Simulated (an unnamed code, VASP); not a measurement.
# TiC: VASP beside the unnamed code, part 2 of 2

Wanted: the spread between two codes on one cell, functional and k mesh. The cell is generated by rule, not measured, and may not be a known phase. The cell is taken from a series of runs on this material, whose earlier steps may have relaxed, scaled, displaced or heated it; both programs get it as it stands.

VASP 6.6.1 and the unnamed code.

So far. Step 5 (unnamed code: single point, PBEsol, pair 2): The run ends at a pressure of 0.11 GPa, with forces up to 1.1 eV/Å. Step 6 (VASP: single point, PBEsol, pair 2): The run ends at a pressure of 0.34 GPa, with forces up to 1.1 eV/Å.

The structure was built from a prototype and need not be the compound's stable phase.

### Step 7. Differences

Compared:

| quantity | unnamed code | VASP | difference |
| --- | --- | --- | --- |
| pressure (GPa) | 0.11 | 0.34 | -0.23 |

Forces (eV/Å; atoms numbered as in POSCAR):

| atom | unnamed code x, y, z | VASP x, y, z |
| --- | --- | --- |
| Ti1 | -1.097, 0.000, 0.000 | -1.096, 0.000, 0.000 |
| Ti2 | 1.097, 0.000, 0.000 | 1.096, 0.000, 0.000 |
| C3 | 0.000, 0.000, 0.000 | 0.000, 0.000, 0.000 |
| C4 | 0.000, 0.000, 0.000 | 0.000, 0.000, 0.000 |

The forces differ by 0.6 meV/Å r.m.s., which is 0.1 % of the r.m.s. force of 0.447 eV/Å (both taken over all components).

### Step 8. VASP: single point, PBEsol, pair 3

A single point takes one fixed geometry, so differences don't come from the geometry; what else differs is listed under the comparison.

Input file INCAR:

```
SYSTEM = TiC
PREC = Accurate
ENCUT = 600
EDIFF = 1E-06
NELM = 120
ISMEAR = 1
SIGMA = 0.15
LREAL = .FALSE.
ALGO = Normal
GGA = PS
NBANDS = 22
LASPH = .TRUE.
LORBIT = 11
LWAVE = .FALSE.
LCHARG = .FALSE.
ISIF = 2
GGA_COMPAT = .FALSE.
KPAR = 2
```

Input file POSCAR:

```
TiC
1.0
    2.6818219351      0.0000000000      0.0000000000
    0.0000000000      2.6818219351      0.0000000000
    0.0000000000      0.0000000000      5.3636438702
Ti C
2 2
Direct
    0.9477966832      0.0000000000      0.0000000000
    0.0522033168      0.0000000000      0.5000000000
    0.5000000000      0.5000000000      0.2500000000
    0.5000000000      0.5000000000      0.7500000000
```

Input file KPOINTS:

```
Automatic mesh
0
Gamma
14 14 8
0 0 0
```

The projector-augmented-wave data sets are Ti_sv and C (PBE family, release 64).

On the command line:

```sh
> mpirun -np 2 vasp_std
```

Numbers of over 12 decimals in the logs are rounded to 6 here.

Output:

```text
[... set-up lines as in an earlier step ...]
 entering main loop
       N       E                     dE             d eps       ncg     rms          rms(c)
DAV:   1     0.357471856276E+03    0.35747E+03   -0.16805E+04 14088   0.196E+03
DAV:   2     0.936823000464E+00   -0.35654E+03   -0.34301E+03 14478   0.529E+02
DAV:   3    -0.438255435810E+02   -0.44762E+02   -0.41590E+02 25500   0.150E+02
DAV:   4    -0.456319145492E+02   -0.18064E+01   -0.17965E+01 17370   0.307E+01
[...]
DAV:  13    -0.351967897754E+02   -0.16242E-05   -0.26503E-04 17852   0.158E-01    0.372E-02
DAV:  14    -0.351967825155E+02    0.72600E-05   -0.20615E-05 18144   0.297E-02    0.649E-03
DAV:  15    -0.351967823929E+02    0.12253E-06   -0.12043E-06 10968   0.119E-02
   1 F= -.35196782E+02 E0= -.35196293E+02  d E =-.146717E-02
```

Parts of OUTCAR (step 8):

```text
  Total       -0.5267778      1.4457746     -0.3876270      0.0000000      0.0000000      0.0000000
  in kB      -21.8785360     60.0470050    -16.0992176      0.0000000      0.0000000      0.0000000
  external PRESSURE =       7.3564171 kB  Pullay stress =       0.0000000 kB

 POSITION                                       TOTAL-FORCE (eV/Angst)
 -----------------------------------------------------------------------------------
      2.54182      0.00000      0.00000        -1.383169      0.000000      0.000000
      0.14000      0.00000      2.68182         1.383169      0.000000      0.000000
      1.34091      1.34091      1.34091         0.000000      0.000000      0.000000
      1.34091      1.34091      4.02273         0.000000      0.000000      0.000000
 -----------------------------------------------------------------------------------
    total drift:                                0.000000      0.000000      0.000000

  FREE ENERGIE OF THE ION-ELECTRON SYSTEM (eV)
  ---------------------------------------------------
  free  energy   TOTEN  =       -35.1967823929 eV

  energy  without entropy=      -35.1953152206  energy(sigma->0) =      -35.19629334

[... 2 parts as in an earlier step ...]

[... 1 further part left out ...]
[key lines of the parts left out:]
E-fermi :  10.3893
```

The run ends at a pressure of 0.74 GPa, with forces up to 1.4 eV/Å.

### Step 9. The unnamed code: single point, PBEsol, pair 3

The same cell, functional, mesh and smearing now go to the unnamed code, which takes its cutoff from its data sets.

The cell is taken from a series of runs on this material, whose earlier steps may have relaxed, scaled, displaced or heated it; both programs get it as it stands.

Input file input.yaml:

```yaml
crystal:
  lattice:
    - [2.6818219351, 0.0, 0.0]
    - [0.0, 2.6818219351, 0.0]
    - [0.0, 0.0, 5.3636438702]
  atoms:
    - { symbol: Ti, position: [-0.0522033168, 0.0, 0.0] }
    - { symbol: Ti, position: [0.0522033168, 0.0, 0.5] }
    - { symbol: C, position: [0.5, 0.5, 0.25] }
    - { symbol: C, position: [0.5, 0.5, 0.75] }
kpoints:
  mp_grid: { grid: [14, 14, 8] }
hamiltonian:
  xc: pbesol
scf:
  occupations: { method: methfessel_paxton, width: 0.15 }
output:
  forces: true
  stress: true
  eigenvalues: true
```

On the command line:

```sh
> dft run input.yaml --threads 4 --pin off --max-ram 7168MiB --backend cpu --events-out ev --progress --plain --runs-dir out
```

Output:

```text
[...]
Crystal: 4 atoms, lattice volume = 38.576 Å³
Basis set: ecut = 420 eV, 757 PW (Γ), exchange–correlation on 36×36×72 points (8 copies of the dense FFT grid, shifted against one another)
Bands: 20, of which v1, the nominal top of the filled ones, is band 16 counted from 1 (15 counted from 0)
Symmetry: 8 space group operations
[...]
k-points: 320 of 1568
[...]
--- Band table (eV; the first three rows and the last of 320) ---
  k-point 0: bands = [... 12 lower, 14.3596, 14.8222, 14.8558, 15.0868, 17.3755, 17.4496, 17.8046, 19.0795]
  k-point 1: bands = [... 12 lower, 14.2738, 14.7869, 14.9180, 15.1779, 17.1795, 17.4425, 17.5532, 19.3421]
  k-point 2: bands = [... 12 lower, 14.2757, 14.6918, 15.1020, 15.3920, 16.7442, 17.0677, 17.5352, 19.3862]
  k-point 319: bands = [... 12 lower, 11.3303, 11.3303, 14.2969, 14.2969, 17.4486, 17.4486, 19.8476, 19.8476]
[key lines of the parts left out:]
SCF converged after 6 iterations
Free energy (F): -5440.413835 eV
Fermi energy:    15.956433 eV
P = ⅓ Tr σ = 0.4914 GPa (4.914 kbar)
```

It took 3.2 s on 4 threads of Arm Neoverse V1, shared host; peak memory 0.48 GiB.

The run ends at a pressure of 0.49 GPa, with forces up to 1.4 eV/Å.

### Step 10. Comparison

The two programs side by side:

| quantity | unnamed code | VASP | difference |
| --- | --- | --- | --- |
| pressure (GPa) | 0.49 | 0.74 | -0.24 |

Forces (eV/Å; atoms numbered as in POSCAR):

| atom | unnamed code x, y, z | VASP x, y, z |
| --- | --- | --- |
| Ti1 | -1.388, 0.000, 0.000 | -1.383, 0.000, 0.000 |
| Ti2 | 1.388, 0.000, 0.000 | 1.383, 0.000, 0.000 |
| C3 | 0.000, 0.000, 0.000 | 0.000, 0.000, 0.000 |
| C4 | 0.000, 0.000, 0.000 | 0.000, 0.000, 0.000 |

The forces differ by 1.9 meV/Å r.m.s., which is 0.3 % of the r.m.s. force of 0.565 eV/Å (both taken over all components).

### Step 11. Results

| Property | Result |
| --- | --- |
| r.m.s. force difference (single point, PBEsol, pair 1) | 0.097 % of the r.m.s. force |
| r.m.s. force difference (single point, PBEsol, pair 2) | 0.13 % of the r.m.s. force |
| r.m.s. force difference (single point, PBEsol, pair 3) | 0.34 % of the r.m.s. force |

What this shows: The r.m.s. force difference is 0.34 % of the r.m.s. force (single point, PBEsol, pair 3), within the 3 % picked in this series as the mark of a large difference. 4 further pairs of this series are not shown here. Such differences can come from data sets, numerical settings and the points named under the comparisons, not from the functional's error against experiment.

[Lines on the potential files, build, host, timing and source positions are cut from VASP's logs without a mark.]

[Logs are printed without paths, hosts, clocks, repeated set-up lines and the standing remarks that a program may print on its own settings, such as how far it seeks lower states.]

[Hosts, paths, dates, database ids (printed as entryN), source tags and the programs' standing remarks are cut or masked in the printed files.]

[VASP runs that did not converge can be left out without a line of their own.]
